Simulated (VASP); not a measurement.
A run of VASP 6.6.1 is set up as follows.

Contents of POSCAR:

```
CrAs2
1.0
   -2.9763639764     -0.0686540687      2.9141409141
    0.0167790168      2.9293799294      2.8622648623
   -2.9670259670      2.9719189719     -0.0593170593
Cr As
1 2
Direct
    0.1226110000      0.7701180000      0.3522750000
    0.5146250000      0.9225480000      0.5772140000
    0.8732270000      1.5100190000      1.1196790000
```

Contents of INCAR.step1:

```
ALGO = Normal
EDIFF = 1E-5
ENCUT = 550
GGA = PE
GGA_COMPAT = F
ISMEAR = -1
LASPH = T
LCHARG = F
LREAL = F
LWAVE = T
NBANDS = 18
NELM = 120
PREC = Accurate
SIGMA = 0.15
```

File INCAR.step2:

```
ALGO = Normal
EDIFF = 1E-6
ENCUT = 550
GGA_COMPAT = F
ISIF = 2
ISMEAR = -1
ISTART = 1
LASPH = T
LCHARG = T
LELF = T
LMIXTAU = T
LREAL = F
LVHAR = T
LWAVE = F
METAGGA = R2SCAN
NBANDS = 18
NELM = 120
PREC = Accurate
SIGMA = 0.15
```

KPOINTS

```
Automatic mesh
0
Gamma
  2 2 2
  0.5 0.5 0.5
```

Potentials or basis: VASP PAW PBE potentials, release 64 (Cr_pv, As).

Launch:

```console
$ cat potpaw_PBE.64/Cr_pv/POTCAR potpaw_PBE.64/As/POTCAR > POTCAR
$ cp INCAR.step1 INCAR
$ mpirun -np 1 vasp_std > vasp.out
$ cp INCAR.step2 INCAR
$ mpirun -np 1 vasp_std > vasp.out
```

Predict the largest force.

4.568 eV/Å.

What does it give for the pressure?

5.3 GPa.

Estimate the band gap on the k mesh.

0.29 eV (least direct gap 0.30 eV).

Stress tensor (GPa, compression positive):
```
  9.08  12.01  -4.79
 12.01  -1.05 -13.88
 -4.79 -13.88   7.89
```

Caveat: the k points lie up to 0.93 Å⁻¹ apart, too coarse for converged energies, forces and pressures; the PAW data sets were made with another functional, which shifts forces and pressure a little; a shifted mesh leaves out Γ, where band edges can lie. Spin polarisation is off, so any magnetic state and its effect on volume and gap are missing.

Cost: the r2SCAN single point behind this (3 atoms in its input) took 38 s of wall time on one MPI rank of Intel Xeon 8481C. The host was shared with other jobs, which can slow a run.
